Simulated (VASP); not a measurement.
OSZICAR of a VASP run on MnPt₃ (space group Pm-3m):

**OSZICAR**
```
       N       E                     dE             d eps       ncg     rms          rms(c)
DAV:   1     0.311008881106E+03    0.31101E+03   -0.19716E+04  2296   0.138E+03
DAV:   2    -0.132117936521E+02   -0.32422E+03   -0.31024E+03  2323   0.369E+02
DAV:   3    -0.296130699587E+02   -0.16401E+02   -0.15454E+02  2428   0.840E+01
DAV:   4    -0.299842271340E+02   -0.37116E+00   -0.36866E+00  2312   0.125E+01
DAV:   5    -0.299908477315E+02   -0.66206E-02   -0.66171E-02  2323   0.177E+00    0.234E+01
DAV:   6    -0.321320003150E+02   -0.21412E+01   -0.39825E+01  2417   0.548E+01    0.313E+01
DAV:   7    -0.281165618425E+02    0.40154E+01   -0.33991E+01  2547   0.642E+01    0.130E+01
DAV:   8    -0.279859381708E+02    0.13062E+00   -0.19408E+00  2215   0.112E+01    0.616E+00
DAV:   9    -0.281757055084E+02   -0.18977E+00   -0.26812E-01  2773   0.546E+00    0.331E+00
DAV:  10    -0.281855320948E+02   -0.98266E-02   -0.35682E-02  2232   0.151E+00    0.145E+00
DAV:  11    -0.281828978075E+02    0.26343E-02   -0.27885E-02  2459   0.114E+00    0.667E-01
DAV:  12    -0.281863127878E+02   -0.34150E-02   -0.26659E-03  2536   0.642E-01    0.175E-01
DAV:  13    -0.281863369621E+02   -0.24174E-04   -0.21848E-04  2272   0.115E-01    0.112E-01
DAV:  14    -0.281864935945E+02   -0.15663E-03   -0.63511E-05  2770   0.864E-02    0.328E-02
DAV:  15    -0.281864956120E+02   -0.20175E-05   -0.17420E-05  2445   0.336E-02    0.102E-02
DAV:  16    -0.281864954987E+02    0.11329E-06   -0.17094E-06  1498   0.161E-02
   1 F= -.28186495E+02 E0= -.28186705E+02  d E =0.629575E-03  mag=     4.2768
```

Problem. Which electronic solver shows in the log?

Solution. It is blocked Davidson (ALGO = Normal, or the opening steps of other solvers). The INCAR had ALGO = Normal.

Problem. How was spin treated?

Solution. Collinear spin (ISPIN = 2): the summary line carries one mag value, 4.28 μB in the cell.

Problem. Can the final energy be trusted as converged?

Solution. The run converged. It stopped with EDIFF = 1E-6, NELM = 100 (PBE GGA + U (Dudarev), plane waves, VASP's PBE PAW potentials (set 64)). The run has a spin-polarised start. Other spin orders were not tried in this run.

The structure comes from a computed database's MnPt3 entry (Pm-3m); how it stands against other phases isn't given here. The cell was not relaxed at this level. The run is one of a series of settings (LDAU = .TRUE., LDAUJ = 0 0, LDAUL = 2 -1, LDAUTYPE = 2, LDAUU = 1.0 0 against the base run), some of them coarse on purpose.
